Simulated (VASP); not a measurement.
VASP runs on Pb (fcc) share one base input (PBE GGA, plane waves, VASP's PBE PAW potentials (set 64)) and change the settings named in each case.

INCAR:
```
! general
SYSTEM  = Pb
PREC    = Accurate
ENCUT   = 400
LREAL   = F
LASPH   = T

! electronic loop
EDIFF   = 1E-6
NELM    = 100
ALGO    = Normal
LMAXMIX = 4

! smearing
ISMEAR  = 1
SIGMA   = 0.1

! functional
GGA     = PE

! ions
ISIF    = 2

! output
LWAVE   = F
LCHARG  = F
```

File POSCAR:
```
Pb
1
    0.0000000000     2.4730740000     2.4916500000
    2.4769400000     0.0000000000     2.4916500000
    2.4769400000     2.4730740000     0.0000000000
Pb
1
Direct
  0.0000000000   0.0000000000   0.0000000000
```

### KPOINTS
```
kpoints
0
Gamma
11 11 11
```

POTCAR, in this order: Pb_d (PBE.64 set). Program: vasp_std.

```csv
change,E(σ→0) (eV/atom),pressure (GPa),plane waves
base run,-3.5584,1.85,564
ENCUT = 350,-3.5567,1.37,466
ENCUT = 375,…,…,…
ENCUT = 425,-3.5587,1.94,620
ENCUT = 475,-3.5585,1.90,732
ENCUT = 500,-3.5583,1.87,789
ENCUT = 725,-3.5583,1.93,1371
```

Problem. Fill in the missing entries.

Solution. 
- ENCUT = 375, E(σ→0) (eV/atom): -3.5576
- ENCUT = 375, pressure (GPa): 1.65
- ENCUT = 375, plane waves: 532

The compound is Pb in the fcc structure. The cell was not relaxed at this level, and its lattice is slightly strained away from cubic (space group Fmmm).
